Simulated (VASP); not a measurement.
All values below come from PBE GGA with D4 dispersion, VASP's PBE PAW potentials (set 64) (plane waves; VASP).

The input files of a VASP run:

### POSCAR
```
Zr
1
    1.6054719664    -2.7807589628    -0.0000000000
    1.6054719664     2.7807589628     0.0000000000
   -0.0000000000     0.0000000000     5.1609885870
Zr
2
Direct
  0.3333330000   0.6666670000   0.2500000000
  0.6666670000   0.3333330000   0.7500000000
```

KPOINTS:
```
k-points along high-symmetry lines
10
Line-mode
Reciprocal
  0.000000   0.000000   0.000000 ! GAMMA
  0.000000   0.500000   0.000000 ! M

  0.000000   0.500000   0.000000 ! M
 -0.333333   0.666667   0.000000 ! K

 -0.333333   0.666667   0.000000 ! K
  0.000000   0.000000   0.000000 ! GAMMA

  0.000000   0.000000   0.000000 ! GAMMA
  0.000000   0.000000   0.500000 ! A

  0.000000   0.000000   0.500000 ! A
  0.000000   0.500000   0.500000 ! L

  0.000000   0.500000   0.500000 ! L
 -0.333333   0.666667   0.500000 ! H

 -0.333333   0.666667   0.500000 ! H
  0.000000   0.000000   0.500000 ! A

  0.000000   0.500000   0.500000 ! L
  0.000000   0.500000   0.000000 ! M

 -0.333333   0.666667   0.500000 ! H
 -0.333333   0.666667   0.000000 ! K
```

### INCAR
```
EDIFF  =  1E-7   # SCF stop (eV)
LORBIT  =  11   # lm-projected
PREC  =  Accurate
LMAXMIX  =  4   # l cut-off of mixed one-centre charges
LREAL  =  F   # projection in real space or not
LASPH  =  T   # aspherical one-centre terms
ICHARG  =  11   # fixed density
SYSTEM  =  Zr
GGA  =  PE
SIGMA  =  0.05   # width (eV)
LWAVE  =  F
ISMEAR  =  0   # Gaussian
NELM  =  100
ENCUT  =  520   # plane-wave cut-off (eV)
LCHARG  =  F
IVDW  =  13
ALGO  =  Normal   # blocked Davidson
```

POTCAR, in this order: Zr_sv (PBE.64 set). Program: vasp_std. Read from the step before: CHGCAR.

Output

OSZICAR:
```
       N       E                     dE             d eps       ncg     rms          rms(c)
DAV:   1     0.226669259783E+03    0.22667E+03   -0.13862E+04  2880   0.149E+03
DAV:   2    -0.197608161932E+01   -0.22865E+03   -0.22630E+03  3592   0.421E+02
DAV:   3    -0.167650001810E+02   -0.14789E+02   -0.14635E+02  5520   0.789E+01
DAV:   4    -0.170606401525E+02   -0.29564E+00   -0.29562E+00  3048   0.124E+01
DAV:   5    -0.170708083047E+02   -0.10168E-01   -0.10168E-01  4552   0.144E+00
DAV:   6    -0.170708558931E+02   -0.47588E-04   -0.47587E-04  3224   0.137E-01
DAV:   7    -0.170708568635E+02   -0.97041E-06   -0.97058E-06  4712   0.149E-02
DAV:   8    -0.170708568722E+02   -0.86798E-08   -0.81742E-08  3136   0.183E-03
   1 F= -.17484144E+02 E0= -.17482617E+02  d E =-.305423E-02
```

### OUTCAR
```
 val. band max:        9.1784973673   @ k =  -0.3333   0.6667   0.2778

 cond. band min:       9.1976210528   @ k =   0.0000   0.0000   0.4444



 k-point     1 :       0.0000    0.0000    0.0000
  band No.  band energies     occupation
      1     -39.7064      2.00000
      2     -39.5507      2.00000
      3     -18.2406      2.00000
      4     -17.3387      2.00000
      5     -17.3387      2.00000
      6     -17.2192      2.00000
      7     -17.1996      2.00000
      8     -17.1996      2.00000
      9       3.4344      2.00000
     10       6.0469      2.00000
     11       9.9913      0.00000
     12       9.9913      0.00000
     13      10.0482      0.00000
     14      10.2461      0.00000
     15      10.6732      0.00000
     16      10.6732      0.00000

 k-point     2 :       0.0000    0.0556    0.0000
  band No.  band energies     occupation
      1     -39.7027      2.00000
      2     -39.5490      2.00000
      3     -18.2308      2.00000
      4     -17.3611      2.00000
      5     -17.3460      2.00000
      6     -17.2232      2.00000
      7     -17.2230      2.00000
      8     -17.2026      2.00000
      9       3.5231      2.00000
     10       6.1295      2.00000
     11       9.7053      0.00000
     12      10.0658      0.00000
     13      10.0733      0.00000
     14      10.2838      0.00000
     15      10.5933      0.00000
     16      10.7505      0.00000

 k-point     3 :       0.0000    0.1111    0.0000
  band No.  band energies     occupation
      1     -39.6918      2.00000
      2     -39.5443      2.00000
      3     -18.2020      2.00000
      4     -17.4258      2.00000
      5     -17.3665      2.00000
      6     -17.2893      2.00000
      7     -17.2351      2.00000
      8     -17.2116      2.00000
      9       3.7819      2.00000
     10       6.3624      2.00000
     11       9.3321      0.00004
     12       9.6062      0.00000
     13      10.3170      0.00000
     14      10.3456      0.00000
...
```

The density is held fixed in this step, so its total energy and stress have no physical meaning.

The crystal is Zr in the hcp structure, run without spin polarization. It is a metal: the "val. band max" and "cond. band min" above are only the highest filled and lowest empty levels among the k-points on the path, and the small distance between them is no band gap. It was relaxed first.
